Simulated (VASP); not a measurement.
These are PBEsol GGA, VASP's PBE PAW potentials (set 64) (plane waves; VASP) values and carry that method's errors.

A VASP calculation is set up with these files.

File POSCAR:
```
GaSe
1
    1.8754265484     1.0827781016     8.0965847405
   -1.8754265484     1.0827781016     8.0965847405
    0.0000000000    -2.1655562031     8.0965847405
Ga Se
2 2
Direct
  0.9497629081   0.9497629081   0.9497629081
  0.0498850551   0.0498850551   0.0498850551
  0.2350277888   0.2350277888   0.2350277888
  0.4313372479   0.4313372479   0.4313372479
```

### INCAR
```
# general
SYSTEM   =  GaSe
PREC     =  Accurate
ENCUT    =  400
LREAL    =  F
LASPH    =  T

# electronic loop
EDIFF    =  1E-6
NELM     =  100
ALGO     =  Normal
LMAXMIX  =  4

# smearing
ISMEAR   =  0
SIGMA    =  0.05

# functional
GGA      =  PS

# ions
IBRION   =  2
NSW      =  60
ISIF     =  3
EDIFFG   =  -0.02

# output
LWAVE    =  F
LCHARG   =  F
```

File KPOINTS:
```
Automatic mesh
0
Gamma
6 6 6
0 0 0
```

POTCAR, in this order: Ga_d Se (PBE.64 set). Program: vasp_std.

Without a dispersion term in the relaxation, distances and binding between the weakly bound layers, chains or molecules are unreliable, and so is what depends on them.

**Question.** What does the run give for the energy per atom (σ→0), volume per atom, band gap (on the k-mesh)?

**Answer.** 
- energy per atom (σ→0) = -4.152 eV/atom
- band gap (on the k-mesh) = 0.95 eV
- volume per atom = 24.64 Å³/atom

### OSZICAR
```
...
   1 F= -.16609846E+02 E0= -.16609846E+02  d E =-.166098E+02
       N       E                     dE             d eps       ncg     rms          rms(c)
DAV:   1    -0.166100686250E+02   -0.22243E-03   -0.24114E-02  1703   0.133E+00    0.868E-02
DAV:   2    -0.166099814381E+02    0.87187E-04   -0.13009E-03  2069   0.522E-01    0.378E-02
DAV:   3    -0.166099489874E+02    0.32451E-04   -0.12730E-04  2351   0.126E-01    0.143E-02
DAV:   4    -0.166099434258E+02    0.55616E-05   -0.12939E-05  1801   0.557E-02    0.356E-03
DAV:   5    -0.166099433198E+02    0.10603E-06   -0.22679E-06  1361   0.467E-02
   2 F= -.16609943E+02 E0= -.16609943E+02  d E =-.969081E-04
```

The structure comes from a computed database's GaSe entry (R3m); how it stands against other phases isn't given here. This run relaxes it. Symmetry was kept, so distortions that lower it aren't found. The start is the result of an earlier pass.
